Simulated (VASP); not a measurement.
Given:

```xyz
2
Lattice="0.0000 3.4741 3.4741 3.4741 0.0000 3.4741 3.4741 3.4741 0.0000" Properties=species:S:1:pos:R:3 pbc="T T T"
Sn     0.0000     3.4741     3.4741
Sn     1.7370     1.7370     1.7370
```

The numbers are results of vdW-DF2, VASP's PBE PAW potentials (set 64) (plane waves; VASP), not measurements. Numerical set-up: 520 eV cut-off, 9×9×9 Γ-centred mesh, first-order Methfessel-Paxton smearing of 0.10 eV, potentials Sn_d.

Unless said otherwise, spin-orbit coupling is left out, though it shifts the bands of the heavy elements here.

Question: What does the run give for the energy per atom (σ→0), band gap (on the k-mesh) with the smallest direct gap where there is one?

Answer: 
```json
{
  "band gap (on the k-mesh)": "none (metal, semimetal or under 0.01 eV)",
  "energy per atom (σ→0)": "-0.390 eV/atom"
}
```

The compound is Sn in the diamond structure, grey tin, stable below 13 °C. This cell is one point of a volume scan, at 1.03 of the reference volume.
